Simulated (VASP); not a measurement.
Consider the following.

```xyz
4
Lattice="1.4967 0.8641 5.2252 -1.4967 0.8641 5.2252 0.0000 -1.7282 5.2252" Properties=species:S:1:pos:R:3 pbc="T T T"
Na     0.0000     0.0000     7.8379
Cu     0.0000    -1.7282     5.2252
O      0.0000     0.0000    11.4922
O      0.0000     0.0000     4.1835
```

Calculation: PBEsol GGA, VASP's PBE PAW potentials (set 64) (plane waves; VASP). Numerical set-up: 520 eV cut-off, 13×13×13 Γ-centred mesh, tetrahedra with Blöchl corrections, potentials Na_pv Cu O.

The run has a spin-polarised start. Other spin orders were not tried in this run.

**Question.** What does the run give for the cell moment, energy per atom (σ→0), band gap (on the k-mesh) with the smallest direct gap where there is one?

**Answer.** 
```
Item                                                         Value
------------------------  ----------------------------------------
band gap (on the k-mesh)  none (metal, semimetal or under 0.01 eV)
cell moment                                                2.00 μB
energy per atom (σ→0)                               -4.936 eV/atom
```

**Question.** Give the moment on each site (PAW-sphere projection).

**Answer.** 
```tsv
site	moment (μB)
Na1	0.01
Cu2	0.86
O3	0.47
O4	0.47
```

Of the total energy, only differences to runs with the same potentials and settings are physical.

The structure comes from a computed database's NaCuO2 entry (R-3m); it was relaxed first, within this symmetry. The known NaCuO2 is monoclinic, with square-planar, non-magnetic Cu(III), so the moments and the missing gap belong to this R-3m cell and not to the known compound.
